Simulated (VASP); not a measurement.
A convergence study with VASP on MgSe (rock salt): one setting is varied, all else stays as given below, so the limit is that of these other settings.

```yaml
crystal:
  lattice:
    - [0.00000, 2.73000, 2.73000]
    - [2.73000, 0.00000, 2.73000]
    - [2.73000, 2.73000, 0.00000]
  atoms:
    - { symbol: Mg, position: [0.00000, 0.00000, 0.00000] }
    - { symbol: Se, position: [0.50000, 0.50000, 0.50000] }
```

Method: PBE GGA, VASP's PBE PAW potentials (set 64) (plane waves; VASP). The tightest run used: 550 eV cut-off, 17×17×17 Γ-centred mesh, tetrahedra with Blöchl corrections, potentials Mg Se.

Gaps are read on the run's mesh. Odd Γ-centred meshes, the tightest one included, miss the X point, where the conduction band has its minimum, so their gaps come out too wide. Even meshes include X.

```csv
setting,E (eV/atom),pressure (GPa),gap on the mesh (eV),irreducible k-points
3×3×3 mesh,-3.5924,3.20,2.520,4
4×4×4 mesh,-3.7078,1.99,1.761,8
5×5×5 mesh,-3.7338,1.69,2.193,10
```

Q: These are the cheaper rows. Estimate the results at 17×17×17 mesh, and how far the last row shown lies from them.

A: 
```csv
quantity,tightest run,last row shown is off by
E (eV/atom),-3.7431,0.0093
pressure (GPa),1.57,0.12
gap on the mesh (eV),1.830,0.363
```

Left out are rungs that failed or repeat a setting and relaxations that didn't move; long series are thinned to 24 rows.

The compound is MgSe in the rock salt structure. The cell was not relaxed at this level.
